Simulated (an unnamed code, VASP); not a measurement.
## Te2W (2H WTe2 monolayer) in two plane-wave programs

Wanted: the spread between two codes on one cell, functional and k mesh. Of the first pair: The structure shown is the start of the unnamed-code relaxation below; VASP solves that cell, so the two are compared at the walk's first step.

Method: plane waves, with VASP 6.6.1 beside it; PBE, in the unnamed code.

## (1) The starting structure

The cell holds 3 atoms: 1 W and 2 Te. Cell: a = 3.822 Å, b = 3.822 Å, c = 16.890 Å, α = 90.0°, β = 90.0°, γ = 120.0°. As first built, before any earlier steps moved the atoms or strained the cell (in the runner's words): own sheet built from covalent radii; start for a relaxation. Vacuum lies along c.

## (2) the unnamed code: relaxation, PBE

The unnamed code runs on its PAW soft_1 files.

The two programs are compared at the cell with which this relaxation starts, whose forces are those of its first step.

input.yaml reads:

```yaml
crystal:
  lattice:
    - [3.822, 0.0, 0.0]
    - [-1.911, 3.309949, 0.0]
    - [0.0, 0.0, 16.89]
  atoms:
    - { symbol: W, position: [0.0, 0.0, 0.5] }
    - { symbol: Te, position: [0.33333333, 0.66666667, 0.61502512] }
    - { symbol: Te, position: [0.33333333, 0.66666667, 0.38497488] }
kpoints:
  mp_grid: { grid: [5, 5, 1] }
scf:
  occupations: { method: fermi_dirac, width: 0.05 }
  max_iter: 100
  lower_state_search: "off"
hamiltonian:
  xc: pbe
  pseudopotentials: { kind: paw, paw: { folder: soft_1 } }
relax:
  adjacent_minimum: "off"
  f_tol: 0.05
  max_steps: 40
  cell: { fix: [c, alpha, beta] }
```

Launch:

```bash
$ dft run input.yaml --threads 4 --pin off --max-ram 10240MiB --backend cpu --events-out ev --progress --plain --runs-dir out
```

Numbers of over 12 decimals in the logs are rounded to 6 here.

Output:

```text
Engine: dft, aarch64-unknown-linux-gnu
Pseudopotentials: kind: paw
Pseudopotential: W, paw, valence charge 14, recommended cutoff 420 eV (normal), soft_1/W.paw
Pseudopotential: Te, paw, valence charge 16, recommended cutoff 420 eV (normal), soft_1/Te.paw
Functional definition: PBE
  parameter kappa = 0.804
  parameter beta = 0.066725
  exchange = pbe_x(kappa = kappa, mu = beta*pi^2/3)
  correlation = pbe_c(beta = beta)
Crystal: 3 atoms, lattice volume = 213.669 Å³
Basis set: ecut = 420 eV, 4173 PW (Γ), exchange–correlation on 54×54×240 points (8 copies of the dense FFT grid, shifted against one another)
Bands: 28, of which v1, the nominal top of the filled ones, is band 23 counted from 1 (22 counted from 0)
Symmetry: 12 space group operations
Space group: P-6m2 (ITA 187), of the structure as read, at distance tolerance 6.0e-5 Å
k-points: 5 of 25 (time reversal used)
Non-local potential: W, projectors of the file, l = 0: 3, l = 1: 2, l = 2: 2, l = 3: 1
Non-local potential: Te, projectors of the file, l = 0: 2, l = 1: 2, l = 2: 2, l = 3: 1
PAW form: soft (Blöchl's): semilocal exchange-correlation on the pseudo side does not see the compensation charge
PAW one-centre angular grid: W, 590 points (default); XC on 64 Gauss nodes
PAW one-centre angular grid: Te, 590 points (default); XC on 64 Gauss nodes
Initial density: superposition of atomic densities (neutral atoms: chi_scale 0, normalization atom)
Initial wavefunctions: pseudopotential atomic-orbital guess
Functional: x = pbe(κ = 0.804, μ = 0.219515), c = pbe(β = 0.066725)
iter 1 solved again at ethr=2.11e-3 eV; its pass at ethr=3.10e-3 eV (dr2=9.70e-1 eV) is discarded
SCF iter   1: F=—  HF=-24345.549380 eV  |F-HF|=—  |Δ(HF+E_count)|=         —  Δρ=1.63e-2  dr2=9.98e-1  ethr=2.11e-3  ⟨swp⟩=1.0  Hψ=885  notcnv=0
preconditioner: auto → Resta (q_TF=auto, 2.112 Å⁻¹)  ε∞=3.7  [insulator: Δε(μ)=1.193 eV  Ē_g=6.512 eV  σ=0.050 eV  W_gap=1.00  n_scr=40 (ndim 8)  ℏωp=10.8 eV  f_vac=0.547  D(μ)=0.00/eV (n_scr^D=0)  ε∞_Penn≈3.7  vacuum switching on, ρ_ref=3.1e-3 e/Å³]
SCF iter   2: F=—  HF=-24345.359734 eV  |F-HF|=—  |Δ(HF+E_count)|=   1.90e-1  Δρ=8.79e-3  dr2=2.12e-1  ethr=2.11e-3  ⟨swp⟩=2.6  Hψ=200  notcnv=0
SCF iter   3: F=—  HF=-24345.326655 eV  |F-HF|=—  |Δ(HF+E_count)|=   3.31e-2  Δρ=3.42e-3  dr2=9.99e-2  ethr=4.60e-4  ⟨swp⟩=2.4  Hψ=274  notcnv=0
SCF iter   4: F=—  HF=-24345.318527 eV  |F-HF|=—  |Δ(HF+E_count)|=   8.13e-3  Δρ=1.77e-3  dr2=1.88e-2  ethr=2.17e-4  ⟨swp⟩=2.8  Hψ=208  notcnv=0
SCF iter   5: F=—  HF=-24345.317255 eV  |F-HF|=—  |Δ(HF+E_count)|=   1.27e-3  Δρ=4.75e-4  dr2=1.04e-3  ethr=4.09e-5  ⟨swp⟩=1.8  Hψ=159  notcnv=0
SCF iter   6: F=—  HF=-24345.317299 eV  |F-HF|=—  |Δ(HF+E_count)|=   4.33e-5  Δρ=1.06e-4  dr2=5.07e-5  ethr=2.27e-6  ⟨swp⟩=2.0  Hψ=181  notcnv=0
SCF iter   7: F=—  HF=-24345.317325 eV  |F-HF|=—  |Δ(HF+E_count)|=   2.67e-5  Δρ=2.78e-5  dr2=4.02e-6  ethr=1.10e-7  ⟨swp⟩=2.8  Hψ=257  notcnv=0
SCF iter   8: F=—  HF=-24345.317325 eV  |F-HF|=—  |Δ(HF+E_count)|=   6.50e-7  Δρ=7.08e-6  dr2=2.29e-7  ethr=8.74e-9  ⟨swp⟩=2.0  Hψ=211  notcnv=0
SCF iter   9: F=-24345.317325 eV  HF=-24345.317325 eV  |F-HF|=8.34e-9  |Δ(HF+E_count)|=   6.53e-8  Δρ=2.07e-6  dr2=1.19e-8  ethr=2.17e-10  ⟨swp⟩=5.0  Hψ=503  notcnv=0
SCF 1 converged in 9 iterations: F = -24345.317325 eV  dr2 = 1.19e-8
  greatest PAW one-centre occupation: 0.999 electrons in one spin orbital (limit 2), on the W atom at site 0 (counted from 0), in its partial waves of l = 0
relax step   1: F+E_penalty+E_count = -24345.31732480 eV  Δ(F+E_penalty+E_count) = +0.000e0 eV  max|allowed force component| = 2.293e0 eV/Å  Δτ_max = 0.0000 Å  P = -5.828 GPa  Ω = 213.669 Å³  fix = [c, alpha, beta]  reactions: c -6.679 GPa  (9 SCF iters, dr2 threshold 1.00e-7 eV, accepted)
[...]
relax step   3: F+E_penalty+E_count = -24346.21476465 eV  Δ(F+E_penalty+E_count) = -1.867e-1 eV  max|allowed force component| = 2.419e-1 eV/Å  Δτ_max = 0.0422 Å  P = +0.356 GPa  Ω = 186.436 Å³  energy of the carried Pulay correction = +2.376e-3 eV  fix = [c, alpha, beta]  reactions: c +0.746 GPa  (7 SCF iters, dr2 threshold 3.00e-7 eV, accepted)
[...]
relax step   4: F+E_penalty+E_count = -24346.21870046 eV  Δ(F+E_penalty+E_count) = -3.936e-3 eV  max|allowed force component| = 8.029e-2 eV/Å  Δτ_max = 0.0260 Å  P = -0.128 GPa  Ω = 185.479 Å³  energy of the carried Pulay correction = +2.470e-3 eV  fix = [c, alpha, beta]  reactions: c -0.250 GPa  (6 SCF iters, dr2 threshold 3.00e-7 eV, accepted)
[...]
relax step   5: F+E_penalty+E_count = -24346.21915990 eV  Δ(F+E_penalty+E_count) = -4.594e-4 eV  max|allowed force component| = 1.635e-3 eV/Å  Δτ_max = 0.0062 Å  P = -0.001 GPa  Ω = 185.646 Å³  energy of the carried Pulay correction = +2.453e-3 eV  fix = [c, alpha, beta]  reactions: c -0.003 GPa  (5 SCF iters, dr2 threshold 3.00e-7 eV, accepted)
[...]
relax step   6: F+E_penalty+E_count = -24346.21703216 eV  Δ(F+E_penalty+E_count) = +2.128e-3 eV  max|allowed force component| = 1.023e-3 eV/Å  Δτ_max = 0.0000 Å  P = -0.006 GPa  Ω = 185.646 Å³  fix = [c, alpha, beta]  reactions: c -0.003 GPa  stress off target by 7.69e-3 GPa on what of the cell is left free  SCF on the basis re-selected at this cell (its energy is not comparable with the rows above)  (7 SCF iters)
basis re-selected at this cell: Δ(F+E_penalty+E_count) = +2.128e-3 eV, ΔP = -0.005 GPa vs the last step (what re-selecting the basis moved, of the pressure what is left beyond the Pulay correction that the steps carried, after the strain that the cell walked since its last selection, with what the two solves' SCF thresholds leave and, on support functions, any second-order correction that the steps lacked; it is no measure of the basis error at this ecutwfc). The dense FFT grid was sized anew with the basis: this SCF ran on 24×24×120 points, the steps before it on 27×27×120, so part of this shift can come from that change (see relax.cell in the input reference). [rest of the remark cut]
SCF converged after 7 iterations
Free energy (F): -24346.217032 eV
Harris-Foulkes:  -24346.217032 eV  (|F-HF|=0.00e0)
Internal energy: -24346.217032 eV  (E = F + TS)
E sigma→0 (E₀):  -24346.217032 eV
Entropy (-TS):   -0.000000 eV (-0.000 meV/atom)
Fermi energy:    2.910351 eV
--- Per-component energies (eV) ---
  E_band       = -1080.518280
  E_kinetic    = 766.256944
  E_local      = -25815.579055  (includes V_loc(G=0)·N_el)
  E_nonlocal   = 108.113908
  E_hartree    = 12625.906158
  E_xc         = -511.529423
  E_vxc        = -433.913162  (∫ρ·V_xc dr)
  E_paw        = -17922.101118  (= ΣΔE_a)
  E_vpaw       = -957.209550  (= ΣTr[D̂ρ^β])
  E_aug_tail   = 0.000316  (compensation charges beyond the density's cutoff)
  E_ewald      = 6402.715238
  E_smearing   = -0.000000  (= −TS)
  E_closure    = -0.000000  (closes the sum)
  Σ components = -24346.217032   (vs F -24346.217032, Δ=0.00e0)
--- Forces (eV/Å), atoms counted from 1 ---
  atom   1  W      0.00000000     0.00000000     0.00000000
  atom   2  Te     0.00000000    -0.00000000    -0.00102262
  atom   3  Te     0.00000000    -0.00000000     0.00102262
  max |Σ_I F_I| component: 5.78e-17 eV/Å
--- Stress (GPa, compression-positive) ---
       -0.007687       0.000000       0.000000
        0.000000      -0.007687       0.000000
        0.000000       0.000000      -0.003232
  P = ⅓ Tr σ = -0.0062 GPa (-0.062 kbar)
--- Relaxed structure (5 steps of the walk, 5 accepted, 1 SCFs on fresh bases) ---
  F+E_penalty+E_count = -24346.21703216 eV   max|allowed force component| = 1.023e-3 eV/Å   (the final SCF, on the basis selected at the relaxed cell)
  cell:  # Å, volume = 185.6464 Å³
    - [3.562568, 0.0, 0.0]
    - [-1.781284, 3.085274, 0.0]
    - [0.0, 0.0, 16.89]
  atoms:
    - { symbol: W, position: [3.7007434429898756e-17, 3.289549685743081e-17, 0.5] }
    - { symbol: Te, position: [0.333333, 0.666667, 0.607253] }
    - { symbol: Te, position: [0.333333, 0.666667, 0.392747] }
```

Wall time 4.9 s (4 threads of Arm Neoverse V2, shared host); peak memory 0.46 GiB.

In the SCF lines HF is the Harris–Foulkes energy and dr2 the Hartree energy of the density residual, in eV; the loop may stop once dr2 is under the threshold and the program's other checks hold. Hψ counts applications of the Hamiltonian.

## (3) VASP: single point, PBE, start cell, pair 1

The same cell, functional, mesh and smearing now go to VASP, with its own data sets.

Lines of VASP's logs that name or quote its potential files are left out.

INCAR reads:

```
SYSTEM = Te2W
PREC = Accurate
ENCUT = 520
EDIFF = 1E-06
NELM = 120
ISMEAR = -1
SIGMA = 0.05
LREAL = .FALSE.
ALGO = Normal
GGA = PE
NBANDS = 15
LASPH = .TRUE.
LORBIT = 11
LWAVE = .FALSE.
LCHARG = .FALSE.
ISIF = 2
GGA_COMPAT = .FALSE.
EFERMI = MIDGAP
```

POSCAR reads:

```
Te2W
1.0
    3.8220000000      0.0000000000      0.0000000000
   -1.9110000000      3.3099490000      0.0000000000
    0.0000000000      0.0000000000     16.8900000000
W Te
1 2
Direct
    0.0000000000      0.0000000000      0.5000000000
    0.3333333333      0.6666666667      0.6150251036
    0.3333333333      0.6666666667      0.3849748964
```

KPOINTS reads:

```
Automatic mesh
0
Gamma
5 5 1
0 0 0
```

PAW data sets: W and Te (PBE family, release 64).

Launch:

```bash
$ mpirun -np 1 vasp_std
```

Output:

```text
[banner, memory and clock lines left out]
running    1 mpi-ranks, on    1 nodes
 distrk:  each k-point on    1 cores,    1 groups
 distr:  one band on    1 cores,    1 groups

 POSCAR found type information on POSCAR W Te
 POSCAR found :  2 types and       3 ions
 LDA part: xc-table for (Slater+PW92), standard interpolation
 POSCAR, INCAR and KPOINTS ok, starting setup
 FFT: planning ... GRIDC
 FFT: planning ... GRID_SOFT
 FFT: planning ... GRID
 WAVECAR not read
 entering main loop
       N       E                     dE             d eps       ncg     rms          rms(c)
DAV:   1     0.924469794564E+02    0.92447E+02   -0.55434E+03   150   0.859E+02
DAV:   2    -0.985381541752E+01   -0.10230E+03   -0.97721E+02   238   0.147E+02
DAV:   3    -0.194916850318E+02   -0.96379E+01   -0.95146E+01   213   0.492E+01
DAV:   4    -0.197243010036E+02   -0.23262E+00   -0.23209E+00   186   0.987E+00
DAV:   5    -0.197337546131E+02   -0.94536E-02   -0.94532E-02   231   0.192E+00    0.129E+01
DAV:   6    -0.190999724417E+02    0.63378E+00   -0.43578E+00   224   0.129E+01    0.685E+00
DAV:   7    -0.187312831868E+02    0.36869E+00   -0.33120E+00   186   0.113E+01    0.432E+00
DAV:   8    -0.185342148530E+02    0.19707E+00   -0.33258E-01   192   0.383E+00    0.805E-01
DAV:   9    -0.185299778106E+02    0.42370E-02   -0.72996E-02   199   0.147E+00    0.261E-01
DAV:  10    -0.185286337142E+02    0.13441E-02   -0.28640E-03   192   0.356E-01    0.199E-01
DAV:  11    -0.185277390605E+02    0.89465E-03   -0.14606E-03   192   0.230E-01    0.151E-01
DAV:  12    -0.185275085163E+02    0.23054E-03   -0.43094E-04   207   0.119E-01    0.435E-02
DAV:  13    -0.185273544687E+02    0.15405E-03   -0.42199E-04   206   0.111E-01    0.592E-02
DAV:  14    -0.185273066934E+02    0.47775E-04   -0.62182E-05   157   0.519E-02    0.147E-02
DAV:  15    -0.185273726134E+02   -0.65920E-04   -0.31747E-05   192   0.323E-02    0.219E-02
DAV:  16    -0.185274785507E+02   -0.10594E-03   -0.19814E-05   178   0.182E-02    0.674E-03
DAV:  17    -0.185274998214E+02   -0.21271E-04   -0.30441E-06   199   0.854E-03    0.327E-03
DAV:  18    -0.185275585050E+02   -0.58684E-04   -0.34457E-06   163   0.942E-03    0.446E-03
DAV:  19    -0.185275634497E+02   -0.49447E-05   -0.34257E-07   159   0.425E-03    0.255E-03
DAV:  20    -0.185275702372E+02   -0.67874E-05   -0.29690E-07   145   0.210E-03    0.132E-03
DAV:  21    -0.185275721672E+02   -0.19300E-05   -0.12732E-07   131   0.157E-03    0.324E-04
DAV:  22    -0.185275724169E+02   -0.24976E-06   -0.15978E-08   138   0.862E-04
   1 F= -.18527572E+02 E0= -.18527570E+02  d E =-.558011E-05
```

OUTCAR, selected parts (step 3):

```text
ion  position               nearest neighbor table
   1  0.000  0.000  0.500-   2 2.94   3 2.94   2 2.94   3 2.94   2 2.94   3 2.94
   2  0.333  0.667  0.615-   1 2.94   1 2.94   1 2.94
   3  0.333  0.667  0.385-   1 2.94   1 2.94   1 2.94

  LATTYP: Found a hexagonal cell.
 ALAT       =     3.8220000000
 C/A-ratio  =     4.4191522763

 Subroutine GETGRP returns: Found 12 space group operations
 (whereof 12 operations were pure point group operations)

The static configuration has the point symmetry D_3h.

 Found      5 irreducible k-points:

   k-points           NKPTS =      5   k-points in BZ     NKDIM =      5   number of bands    NBANDS=     15

   dimension x,y,z NGX =    28 NGY =   28 NGZ =  126
   dimension x,y,z NGXF=    56 NGYF=   56 NGZF=  252

   ENCUT  =  520.0 eV  38.22 Ry    6.18 a.u.   7.11  7.11 31.40*2*pi/ulx,y,z

   NELECT =      18.0000    total number of electrons

 k-points in reciprocal lattice and weights: Automatic mesh
   0.00000000  0.00000000  0.00000000       0.040
   0.20000000  0.00000000  0.00000000       0.240
   0.40000000  0.00000000  0.00000000       0.240
   0.20000000  0.20000000  0.00000000       0.240
   0.40000000  0.20000000  0.00000000       0.240

 average (electrostatic) potential at core
       1 -46.7387       2 -94.7854       3 -94.7854

 E-fermi :  -0.1066

 k-point     1 :       0.0000    0.0000    0.0000
  band No.  band energies     occupation
    ...
      5      -1.9887      2.00000
      6      -1.9887      2.00000
      7      -1.3584      2.00000
      8      -1.3584      2.00000
      9      -0.8385      2.00000
     10       1.6719      0.00000
     11       1.6719      0.00000
     12       1.7515      0.00000
     13       1.7515      0.00000
     14       2.7893      0.00000
    ...

 k-point     2 :       0.2000    0.0000    0.0000
  band No.  band energies     occupation
    ...
      5      -2.7339      2.00000
      6      -1.8578      2.00000
      7      -1.7080      2.00000
      8      -1.7031      2.00000
      9      -1.0192      2.00000
     10       0.7983      0.00000
     11       1.1263      0.00000
     12       1.2138      0.00000
     13       2.0135      0.00000
     14       3.6351      0.00000
    ...

 k-point     3 :       0.4000    0.0000    0.0000
  band No.  band energies     occupation
    ...
      5      -3.7054      2.00000
      6      -2.4581      2.00000
      7      -2.1355      2.00000
      8      -1.2846      2.00000
      9      -1.2648      2.00000
     10       0.7139      0.00000
     11       0.8154      0.00000
     12       1.8984      0.00000
     13       2.3000      0.00000
     14       2.5383      0.00000
    ...

  Total       -7.3986671     -7.3986667     -9.1714816      0.0000000      0.0000000      0.0000000
  in kB      -55.4782093    -55.4782061    -68.7714925      0.0000000      0.0000000      0.0000000
  external PRESSURE =     -59.9093026 kB  Pullay stress =       0.0000000 kB

  energy-cutoff  :      520.00
  volume of cell :      213.67
      direct lattice vectors                 reciprocal lattice vectors
     3.822000000  0.000000000  0.000000000     0.261643119  0.151059729  0.000000000
    -1.911000000  3.309949000  0.000000000     0.000000000  0.302119459  0.000000000
     0.000000000  0.000000000 16.890000000     0.000000000  0.000000000  0.059206631

 POSITION                                       TOTAL-FORCE (eV/Angst)
 -----------------------------------------------------------------------------------
      0.00000      0.00000      8.44500        -0.000000     -0.000000      0.000000
     -0.00000      2.20663     10.38777         0.000000      0.000000     -2.357287
     -0.00000      2.20663      6.50223         0.000000      0.000000      2.357287
 -----------------------------------------------------------------------------------
    total drift:                                0.000000     -0.000000     -0.000000

  FREE ENERGIE OF THE ION-ELECTRON SYSTEM (eV)
  ---------------------------------------------------
  free  energy   TOTEN  =       -18.5275724169 eV

  energy  without entropy=      -18.5275668368  energy(sigma->0) =      -18.52756963

 total charge
# of ion       s       p       d       tot
------------------------------------------
    1        0.444   0.358   3.787   4.589
    2        1.384   1.893   0.036   3.313
    3        1.384   1.893   0.036   3.313
--------------------------------------------------
tot          3.212   4.144   3.859  11.215

[... 2 further parts left out ...]
```

This run has no spin polarisation, so a moment on W, if there is one, isn't seen. The data set W keeps the semicore shell frozen, which is cheaper and a little less accurate.

## (4) Side by side

Known differences besides the potentials themselves: the data sets hold 46 valence electrons in the unnamed code (on its PAW soft_1 files) and 18 in VASP; the cutoff is 420 eV in the unnamed code and 520 eV in VASP. Total energies have different zeros and are not compared.

Forces (eV/Å; atoms numbered as in POSCAR):

```
atom       unnamed x, y, z          VASP x, y, z
  W1   0.000, 0.000, 0.000   0.000, 0.000, 0.000
 Te2  0.000, 0.000, -2.293  0.000, 0.000, -2.357
 Te3   0.000, 0.000, 2.293   0.000, 0.000, 2.357
```

The forces differ by 31 meV/Å r.m.s., which is 2.7 % of the r.m.s. force of 1.111 eV/Å (both taken over all components). Where the cell holds vacuum, a pressure given here is an average over it and none of the material.

## (5) the unnamed code: relaxation, PBE

This run makes the geometry at which the two programs are then compared.

The structure compared here is the end of the unnamed-code relaxation.

This is the run of step 2 again, met here at its other cell.

## (6) VASP: single point, PBE, cell relaxed in part, pair 2

The same cell, functional, mesh and smearing now go to VASP, with its own data sets.

INCAR, as its differences from that of step 3:

```diff
@@ -2,3 +2,3 @@
 PREC = Accurate
-ENCUT = 520
+ENCUT = 600
 EDIFF = 1E-06
```

POSCAR reads:

```
Te2W
1.0
    3.5625680323      0.0000000000      0.0000000000
   -1.7812840162      3.0852744187      0.0000000000
    0.0000000000      0.0000000000     16.8900000000
W Te
1 2
Direct
    0.0000000000      0.0000000000      0.5000000000
    0.3333333333      0.6666666667      0.6072534806
    0.3333333333      0.6666666667      0.3927465194
```

KPOINTS is that of step 3.

Launch:

```bash
$ mpirun -np 1 vasp_std
```

Output:

```text
[... set-up lines as in an earlier step ...]
 entering main loop
       N       E                     dE             d eps       ncg     rms          rms(c)
DAV:   1     0.104973698755E+03    0.10497E+03   -0.61974E+03   150   0.989E+02
DAV:   2    -0.104064299290E+02   -0.11538E+03   -0.10730E+03   245   0.160E+02
DAV:   3    -0.200114199641E+02   -0.96050E+01   -0.94668E+01   213   0.522E+01
DAV:   4    -0.202357643571E+02   -0.22434E+00   -0.22418E+00   186   0.992E+00
[...]
DAV:  19    -0.194773630308E+02   -0.20871E-05   -0.20716E-07   138   0.371E-03    0.302E-03
DAV:  20    -0.194773646751E+02   -0.16443E-05   -0.13431E-07   131   0.170E-03    0.145E-03
DAV:  21    -0.194773655768E+02   -0.90168E-06   -0.60390E-08   131   0.106E-03
   1 F= -.19477366E+02 E0= -.19477366E+02  d E =-.144757E-06
```

From OUTCAR (step 6):

```text
  Total       -0.2408872     -0.2408872     -0.2730226      0.0000000      0.0000000     -0.0000000
  in kB       -2.0789200     -2.0789200     -2.3562569      0.0000000      0.0000000     -0.0000000
  external PRESSURE =      -2.1713656 kB  Pullay stress =       0.0000000 kB

 POSITION                                       TOTAL-FORCE (eV/Angst)
 -----------------------------------------------------------------------------------
      0.00000      0.00000      8.44500        -0.000000      0.000000      0.000000
     -0.00000      2.05685     10.25651         0.000000      0.000000     -0.073525
     -0.00000      2.05685      6.63349         0.000000      0.000000      0.073525
 -----------------------------------------------------------------------------------
    total drift:                                0.000000     -0.000000     -0.000000

  FREE ENERGIE OF THE ION-ELECTRON SYSTEM (eV)
  ---------------------------------------------------
  free  energy   TOTEN  =       -19.4773655768 eV

  energy  without entropy=      -19.4773654321  energy(sigma->0) =      -19.47736550

[... 1 part as in an earlier step ...]

[... 2 further parts left out ...]
[key lines of the parts left out:]
E-fermi :   0.6212
```

[end of part 1 of 2]

[Lines on the potential files, build, host, timing and source positions are cut from VASP's logs without a mark.]

[Logs are printed without paths, hosts, clocks, repeated set-up lines and the standing remarks that a program may print on its own settings, such as how far it seeks lower states.]

[Hosts, paths, dates, database ids (printed as entryN), source tags and the programs' standing remarks are cut or masked in the printed files.]

[VASP runs that did not converge can be left out without a line of their own.]
